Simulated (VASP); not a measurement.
A convergence study with VASP on Y (space group no. 194 when undisturbed): a few settings are varied, all else stays as given below, so the limit is that of these other settings. One atom is moved off its site, so that forces are finite.

```xyz
2
Lattice="1.8195 -3.1515 0.0000 1.8195 3.1515 0.0000 0.0000 0.0000 5.7128" Properties=species:S:1:pos:R:3 pbc="T T T"
Y      1.8195     1.0505     1.4782
Y      1.8195    -1.0505     4.2846
```

Level of theory: PBE GGA, VASP's PBE PAW potentials (set 64) (plane waves; VASP). The last row used: 300 eV cut-off, 20×20×11 Γ-centred mesh, tetrahedra with Blöchl corrections, potentials Y_sv.

```
setting        E (eV/atom)  pressure (GPa)  largest force (eV/Å)  irreducible k-points
-------------  -----------  --------------  --------------------  --------------------
4×4×3 mesh         -6.4179           -0.56                 0.155                     9
5×5×3 mesh         -6.4084            0.00                 0.160                    12
7×7×4 mesh         -6.4314           -0.05                 0.128                    28
8×8×5 mesh         -6.4221           -0.21                 0.142                    40
10×10×6 mesh       -6.4283           -0.13                 0.160                    72
13×13×7 mesh       -6.4264           -0.14                 0.167                   126
16×16×9 mesh       -6.4274           -0.14                 0.169                   234
20×20×11 mesh      -6.4278           -0.14                 0.175                   429
```

Left out are rungs that failed or repeat a setting and relaxations that didn't move; long series are thinned to 24 rows.

The structure is a typed Y crystal (space group no. 194). The cell was not relaxed at this level, it is distorted from the ideal structure.
